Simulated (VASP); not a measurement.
# HoSb (F-43m) in VASP: single point with PBE

Aim: the single point of HoSb with PBE.

All numbers are computed with VASP 6.6.1; they aren't measurements. Logs are shortened: lines on timing, memory, paths and dates and some standing lists are left out, and cuts for length are marked.

## Step 1: The cell of the first run

The structure is cubic, space group F-43m (No. 216). Conventional cell: a = 7.017 Å, b = 7.017 Å, c = 7.017 Å, α = 90.00°, β = 90.00°, γ = 90.00°. Ho (site symmetry -43m) is surrounded by 4 Sb at 3.04 Å. Sb (site symmetry -43m) has 4 Ho at 3.04 Å as nearest neighbours.

Measurements of this composition are mostly on another form, of space group No. 225.

## Step 2: Single point, PBE, collinear spin, typed start (cell and atoms relaxed from a first guess)

Contents of INCAR:

```
SYSTEM = HoSb
  ALGO = Normal
  EDIFF = 1E-6
  ENCUT = 520
  GGA = PE
  ISIF = 2
  ISMEAR = -1
  ISPIN = 2
  LASPH = .True.
  LCHARG = .False.
  LMAXMIX = 6
  LORBIT = 11
  LREAL = .False.
  LWAVE = .False.
  MAGMOM = 4 0
  NBANDS = 24
  NELM = 150
  PREC = Accurate
  SIGMA = 0.03
```

Contents of KPOINTS:

```
k-points
0
Gamma
  11 11 11
  0 0 0
```

Contents of POSCAR:

```
HoSb
1.0
    0.0000000000      3.5086578356      3.5086578356
    3.5086578356      0.0000000000      3.5086578356
    3.5086578356      3.5086578356      0.0000000000
Ho Sb
1 1
Direct
    0.0000000000      0.0000000000      0.0000000000
    0.2500000000      0.2500000000      0.2500000000
```

Potentials or basis: VASP PAW PBE potentials, release 64 (Ho, Sb).

On the command line:

```sh
$ cat potpaw_PBE.64/Ho/POTCAR potpaw_PBE.64/Sb/POTCAR > POTCAR
$ mpirun -np 1 vasp_std > vasp.out
```

OUTCAR:

```text
SYSTEM = HoSb
   EDIFF = 1E-6
   ENCUT = 520
   GGA = PE
   ISIF = 2
   ISMEAR = -1
   ISPIN = 2
   LASPH = .True.
   LORBIT = 11
   LREAL = .False.
   NELM = 150
   PREC = Accurate

 ion  position               nearest neighbor table
   1  0.000  0.000  0.000-   2 3.04   2 3.04   2 3.04   2 3.04
   2  0.250  0.250  0.250-   1 3.04   1 3.04   1 3.04   1 3.04

  LATTYP: Found a face centered cubic cell.
 ALAT       =     7.0173156712

  Lattice vectors:

 A1 = (   0.0000000000,   3.5086578356,   3.5086578356)
 A2 = (   3.5086578356,   0.0000000000,   3.5086578356)
 A3 = (   3.5086578356,   3.5086578356,   0.0000000000)

Analysis of symmetry for initial positions (statically):
=====================================================================
 Subroutine PRICEL returns:
 Original cell was already a primitive cell.

 Routine SETGRP: Setting up the symmetry group for a
 face centered cubic supercell.

 Subroutine GETGRP returns: Found 24 space group operations
 (whereof 24 operations were pure point group operations)
 out of a pool of 48 trial point group operations.

The static configuration has the point symmetry T_d .

Analysis of symmetry for dynamics (positions and initial velocities):
=====================================================================
 Subroutine PRICEL returns:
 Original cell was already a primitive cell.

 Routine SETGRP: Setting up the symmetry group for a
 face centered cubic supercell.

 Subroutine GETGRP returns: Found 24 space group operations
 (whereof 24 operations were pure point group operations)
 out of a pool of 48 trial point group operations.

The dynamic configuration has the point symmetry T_d .

Analysis of structural, dynamic, and magnetic symmetry:
=====================================================================
 Subroutine PRICEL returns:
 Original cell was already a primitive cell.

 Routine SETGRP: Setting up the symmetry group for a
 face centered cubic supercell.

 Subroutine GETGRP returns: Found 24 space group operations
 (whereof 24 operations were pure point group operations)
 out of a pool of 48 trial point group operations.

The overall configuration has the point symmetry T_d .

 Subroutine INISYM returns: Found 24 space group operations
 (whereof 24 operations are pure point group operations),
 and found     1 'primitive' translations

----------------------------------------------------------------------------------------

                                     Primitive cell

  volume of cell :      86.3879

  direct lattice vectors                    reciprocal lattice vectors
     0.000000000  3.508657836  3.508657836    -0.142504634  0.142504634  0.142504634
     3.508657836  0.000000000  3.508657836     0.142504634 -0.142504634  0.142504634
     3.508657836  3.508657836  0.000000000     0.142504634  0.142504634 -0.142504634

  length of vectors
     4.961991497  4.961991497  4.961991497     0.246825266  0.246825266  0.246825266

  position of ions in fractional coordinates (direct lattice)
     0.000000000  0.000000000  0.000000000
     0.250000000  0.250000000  0.250000000

  ion indices of the primitive-cell ions
   primitive index   ion index
                 1           1
                 2           2

----------------------------------------------------------------------------------------

 KPOINTS: k-points

Automatic generation of k-mesh.
 Grid dimensions read from file:
 generate k-points for:   11   11   11

 Generating k-lattice:

  Cartesian coordinates                     Fractional coordinates (reciprocal lattice)
    -0.012954967  0.012954967  0.012954967     0.090909091  0.000000000  0.000000000
     0.012954967 -0.012954967  0.012954967     0.000000000  0.090909091  0.000000000
     0.012954967  0.012954967 -0.012954967     0.000000000  0.000000000  0.090909091

  Length of vectors
     0.022438661  0.022438661  0.022438661

  Shift w.r.t. Gamma in fractional coordinates (k-lattice)
     0.000000000  0.000000000  0.000000000

 Subroutine IBZKPT returns following result:
 ===========================================

 Found     56 irreducible k-points:

 Following reciprocal coordinates:
            Coordinates               Weight
  0.000000  0.000000  0.000000      1.000000
  0.090909  0.000000  0.000000      8.000000
  0.181818  0.000000  0.000000      8.000000
  0.272727  0.000000  0.000000      8.000000
  0.363636  0.000000  0.000000      8.000000
  0.454545  0.000000  0.000000      8.000000
[... 16 lines left out ...]
 -0.272727  0.181818  0.000000     24.000000
 -0.181818  0.181818  0.000000     12.000000
 [... further k-points ...]
   k-points           NKPTS =     56   k-points in BZ     NKDIM =     56   number of bands    NBANDS=     24
   number of dos      NEDOS =    301   number of ions     NIONS =      2
   total plane-waves  NPLWV =  64000
   dimension x,y,z NGX =    40 NGY =   40 NGZ =   40
   dimension x,y,z NGXF=    80 NGYF=   80 NGZF=   80
   ions per type =               1   1
   NGX,Y,Z   is equivalent  to a cutoff of  13.40, 13.40, 13.40 a.u.
   NGXF,Y,Z  is equivalent  to a cutoff of  26.80, 26.80, 26.80 a.u.
 SYSTEM =  HoSb
   PREC   = accura    normal or accurate (medium, high low for compatibility)
   ISTART =      0    job   : 0-new  1-cont  2-samecut
   ICHARG =      2    charge: 1-file 2-atom 10-const
   ISPIN  =      2    spin polarized calculation?
   LNONCOLLINEAR =      F non collinear calculations
   LSORBIT =      F    spin-orbit coupling
   LASPH  =      T    aspherical Exc in radial PAW
   ENCUT  =  520.0 eV  38.22 Ry    6.18 a.u.   9.23  9.23  9.23*2*pi/ulx,y,z
   NELM   =    150;   NELMIN=  2; NELMDL= -5     # of ELM steps
   EDIFF  = 0.1E-05   stopping-criterion for ELM
   LREAL  =      F    real-space projection
   EDIFFG = 0.1E-04   stopping-criterion for IOM
   NSW    =      0    number of steps for IOM
   IBRION =     -1    ionic relax: 0-MD 1-quasi-New 2-CG
   NFREE  =      0    steps in history (QN), initial steepest desc. (CG)
   ISIF   =      2    stress and relaxation
   ISYM   =      2    0-nonsym 1-usesym 2-fastsym
   POTIM  = 0.5000    time-step for ionic-motion
   TEBEG  =    0.0;   TEEND  =   0.0 temperature during run
   PSTRESS=    0.0 pullay stress
   NELECT =      26.0000    total number of electrons
   NUPDOWN=      -1.0000    fix difference up-down
   EMIN   =  10.00;   EMAX   =-10.00  energy-range for DOS
   EFERMI =   0.00;   METHOD = LEGACY
   ISMEAR =    -1;   SIGMA  =   0.03  broadening in eV -4-tet -1-fermi 0-gaus
   EFERMI_NEDOS =   21; number of points for ismear=-14 and -15
   IALGO  =     38    algorithm
   IMIX   =      4    mixing-type and parameters
     AMIX     =   0.40;   BMIX     =  1.00
     AMIX_MAG =   1.60;   BMIX_MAG =  1.00
  volume/ion in A,a.u.               =      43.19       291.49
  Fermi-wavevector in a.u.,A,eV,Ry     =   1.097105  2.073228 16.376513  1.203640
  Thomas-Fermi vector in A             =   2.233459
   LORBIT       =     11    0 simple, 1 ext, 2 COOP (PROOUT), +10 PAW based schemes
   GGA     = PE    functional components
   LHFCALC =     F    Hartree Fock is set to
   AEXX    =    0.0000 exact exchange contribution
   IVDW    =     0    specifies the selected vdW correction
   LEPSILON=     F    determine dielectric tensor
   LRPA    =     F    only Hartree local field effects (RPA)
 spin polarized calculation
  energy-cutoff  :      520.00
  volume of cell :       86.39
 maximum number of plane-waves:      2341
 NGX is ok and might be reduce to    40
   NGX = 19   NGY = 19   NGZ = 19

 number of electron      25.9999986 magnetization       3.9995599

 Free energy of the ion-electron system (eV)
  ---------------------------------------------------
  ext. energy  EPLUGINS =         0.00000000
  ---------------------------------------------------
  free energy    TOTEN  =       -11.54295698 eV

  energy without entropy =      -11.51184321  energy(sigma->0) =      -11.52740009

 E-fermi :   1.3716     XC(G=0):  -8.0588

 val. band max:        1.3704358871   @ k =  -0.2727   0.0909   0.0000
 cond. band min:       1.3720849816   @ k =   0.4545   0.0909   0.0000
 fundamental gap:      0.0016490945
 Fermi energy:         1.3715842128

 spin component 1

 k-point     1 :       0.0000    0.0000    0.0000
  band No.  band energies     occupation
      1     -46.6823      1.00000
      2     -21.6069      1.00000
      3     -21.6069      1.00000
      4     -21.6069      1.00000
      5      -6.8735      1.00000
      6      -1.6719      1.00000
[... 16 lines left out ...]
     23       8.4809      0.00000
     24       8.4809      0.00000
[... 598 lines left out ...]
      2     -21.6227      1.00000
      3     -21.6129      1.00000
      4     -21.6092      1.00000
      5      -6.5253      1.00000
      6      -1.6852      1.00000
[... 16 lines left out ...]
     23       9.1216      0.00000
     24       9.2210      0.00000

 [... further k-points ...]

 spin component 2

 k-point     1 :       0.0000    0.0000    0.0000
  band No.  band energies     occupation
      1     -45.0515      1.00000
      2     -20.4410      1.00000
      3     -20.4410      1.00000
      4     -20.4410      1.00000
      5      -6.6840      1.00000
      6       0.7955      1.00000
[... 16 lines left out ...]
     23       8.8474      0.00000
     24       8.8474      0.00000
[... 598 lines left out ...]
      2     -20.4603      1.00000
      3     -20.4482      1.00000
      4     -20.4437      1.00000
      5      -6.3297      1.00000
      6       0.0360      1.00000
[... 16 lines left out ...]
     23       9.3905      0.00000
     24       9.5427      0.00000

 [... further k-points ...]

------------------------ aborting loop because EDIFF is reached ----------------------------------------

  FORCE on cell =-STRESS in cart. coord.  units (eV):
  Direction    XX          YY          ZZ          XY          YZ          ZX
  --------------------------------------------------------------------------------------
  -------------------------------------------------------------------------------------
  Total        0.1873627      0.1873627      0.1873627     -0.0000000      0.0000000      0.0000000
  in kB        3.4748862      3.4748862      3.4748862     -0.0000000      0.0000000      0.0000000
  external PRESSURE =       3.4748862 kB  Pullay stress =       0.0000000 kB

 VOLUME and BASIS-vectors are now :
 -----------------------------------------------------------------------------
  energy-cutoff  :      520.00
  volume of cell :       86.39
      direct lattice vectors                 reciprocal lattice vectors
     0.000000000  3.508657836  3.508657836    -0.142504634  0.142504634  0.142504634
     3.508657836  0.000000000  3.508657836     0.142504634 -0.142504634  0.142504634
     3.508657836  3.508657836  0.000000000     0.142504634  0.142504634 -0.142504634

 POSITION                                       TOTAL-FORCE (eV/Angst)
 -----------------------------------------------------------------------------------
      0.00000      0.00000      0.00000         0.000000      0.000000     -0.000000
      1.75433      1.75433      1.75433        -0.000000     -0.000000      0.000000
 -----------------------------------------------------------------------------------
    total drift:                               -0.000000     -0.000000     -0.000000

  FREE ENERGIE OF THE ION-ELECTRON SYSTEM (eV)
  ---------------------------------------------------
  free  energy   TOTEN  =       -11.5429569836 eV

  energy  without entropy=      -11.5118432056  energy(sigma->0) =      -11.52740009

 total charge

# of ion       s       p       d       f       tot
--------------------------------------------------
    1        2.081   5.730   0.365  10.294  18.471
    2        1.128   1.417   0.005   0.000   2.549
--------------------------------------------------
tot          3.209   7.147   0.370  10.294  21.020

 magnetization (x)

# of ion       s       p       d       f       tot
--------------------------------------------------
    1        0.004  -0.021   0.057   3.549   3.589
    2       -0.003   0.115   0.000   0.000   0.112
--------------------------------------------------
tot          0.001   0.094   0.058   3.549   3.701
```

Wall time 5 min (1 thread of Intel Xeon 6975P-C (Granite Rapids), shared host); peak memory 0.43 GiB.

Results:

```yaml
Free_energy: -11.5430 eV
Pressure: 0.3 GPa
Band_gap_on_the_k_mesh: none (metal or under the smearing width)
Net_moment: 4.00 μB per cell
Site_moments: Ho +3.59; Sb +0.11 μB
Valence_electrons_inside_the_program's_atomic_spheres: Ho 18.47; Sb 2.55
```

Levels at points of the mesh, in eV from the Fermi level:
Spin up:
```tsv
k point	band 12	band 13	band 14	band 15	band 16	band 17	band 18	band 19
(0.00, 0.00, 0.00)	-2.15	-0.60	-0.60	-0.60	2.45	3.12	3.12	6.26
```
Spin down:
```csv
k point,band 8,band 9,band 10,band 11,band 12,band 13,band 14,band 15
"(0.00, 0.00, 0.00)",-0.53,-0.53,0.04,0.04,0.04,0.89,0.89,0.89
```

Caveat: the magnetic or orbital state may not be the lowest; spin-orbit coupling is left out, which moves the levels of the heavy elements; without U or exact exchange the f levels are misplaced, which can shift volumes. The state reached can hang on the start; a lower one may exist.
